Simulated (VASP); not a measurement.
Computed with PBE GGA, VASP's PBE PAW potentials (set 64) (plane waves; VASP).

A VASP calculation is set up with these files.

File KPOINTS:
```
Automatic mesh
0
gamma
 5 6 4
0 0 0
```

**INCAR**
```
SYSTEM = SnO
PREC = Accurate
ENCUT = 520
EDIFF = 1E-3
NELM = 100
ALGO = Normal
LREAL = .FALSE.
LASPH = .TRUE.
ISMEAR = 0
SIGMA = 0.05
GGA = PE
LMAXMIX = 4
LWAVE = .FALSE.
LCHARG = .FALSE.
ISIF = 2
```

POSCAR:
```
SnO
3.7704460
  1.0000000000   0.0000000000   0.0000000000
  0.0000000000   0.9795424732   0.0000000000
  0.0000000000   0.0000000000   1.2694301947
Sn O
2 2
Cartesian
  0.5000000000   0.0000000000   0.9673058084
  0.0000000000   0.4897712366   0.3021243863
  0.5000000000   0.4897712366   0.0000000000
  0.0231160000   0.0000000000   0.0000000000
```

POTCAR, in this order: Sn_d O (PBE.64 set). Program: vasp_std.

### Question
What will the output report for the number of irreducible k-points (NKPTS), number of bands (NBANDS), largest plane-wave count, number of space-group operations, FFT grid (NGX, NGY, NGZ)?

### Answer

The number of irreducible k-points (NKPTS) is 44 and the number of bands (NBANDS) is 24. The largest plane-wave count is 1812. The number of space-group operations comes out as 2 and the FFT grid (NGX, NGY, NGZ) is 28 × 28 × 36.

The compound is SnO in a distorted litharge structure: a and b differ and one O atom is moved off its site along a, which lowers the symmetry from the tetragonal parent's to Pm. The cell was not relaxed at this level. The run is one of a series of settings (EDIFF = 1E-3 against the base run), some of them coarse on purpose.
